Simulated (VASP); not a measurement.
KI (rock salt), at 0.96 of the tabulated volume:

```
CELL_PARAMETERS angstrom
      0.00000     3.48722     3.48722
      3.48722     0.00000     3.48722
      3.48722     3.48722     0.00000
ATOMIC_POSITIONS crystal
  K  0.00000 0.00000 0.00000
  I  0.50000 0.50000 0.50000
```

The lowest empty band near Γ, direction [110], from mBJ (TB09) with spin-orbit coupling in VASP (PAW); its two spin partners are averaged. The gap over the points computed is 5.64 eV, and the next band on that side lies 1.63 eV away at the edge.

Numerical set-up: 400 eV cut-off, 7×7×7 Γ-centred mesh, Gaussian smearing of 0.050 eV, potentials K_sv I.

```csv
distance from the edge in k (1/Å),distance in energy (meV)
0.018,3.1
0.025,5.9
0.035,11.6
0.050,23.6
0.070,45.9
```

Problem. Fit E(1 + αE) = ħ²k²/2m* (ħ²/2m0 = 3.810 eV Å²) and predict the row at 0.095 1/Å.

Solution. The rows don't resolve α, so a parabola serves: the electron mass is m* = 0.406 m0, and so 84.7 meV. The run gave 83.6 meV, -1.1 meV from the fit.

Left out are points under 3 meV from the edge, since the levels carry 0.1 meV, and points farther than half the way to the next band.

The compound is KI in the rock salt structure. The cell was not relaxed at this level.
